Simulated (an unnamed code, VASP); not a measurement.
**One calculation of CsV, two programs**

```
Cs V
1.0
     3.91321    0.00000    0.00000
     0.00000    3.91321    0.00000
     0.00000    0.00000    3.91321
Cs V
1 1
Direct
  0.00000 0.00000 0.00000
  0.50000 0.50000 0.50000
```

Alike in both runs: task relaxation of cell and atoms; functional PBE; k mesh 4 × 4 × 4; occupations gaussian, width 0.1 eV; collinear spin.

|  | VASP | unnamed code |
| --- | --- | --- |
| version | VASP 6.6.1 | unnamed code |
| potentials or method | VASP PAW PBE potentials, release 64 (Cs_sv, V_sv) | scalar-relativistic, plane waves, PAW |
| plane-wave cutoff (eV) | 600 | 420 |
| valence electrons in the cell | 22 | 22 |

```csv
,VASP,unnamed code,unnamed code less VASP
"gap on the k mesh at the Fermi level, each at its own relaxed structure (eV)",none,none,-
net moment per atom (μB),2.29,2.30,+0.006
size of the moment on the site where the two differ most (μB),3.21,3.80,+0.588
relaxed volume (Å³/atom),43.39,43.11,-0.282
relaxed cell length with the largest relative difference (Å),4.427,4.418,-0.0096
energy change over the relaxation (meV/atom),-212,-204,+8.8
```

Site moments also hang on the region over which each program counts them. A gap of «none» marks a metal or a gap that the smearing closes.

Caveats: the k mesh is coarse (spacing up to 0.40 Å⁻¹), so the values aren't converged; the volume moved by over 15 % (VASP). Spin-orbit coupling is left out, which matters for the levels of Cs.

Time and hardware:

- unnamed code: 13 s of wall time on 1 thread of an Arm Neoverse V2, started by `dft run input.yaml --threads 1 --pin off --max-ram 2560MiB --backend cpu --events-out ev --progress --plain --runs-dir out`.

Each time is that of a single run on a host shared with other jobs, which can slow it. The unnamed code's time covers its whole relaxation, of 7 steps. The unnamed code was a development build.
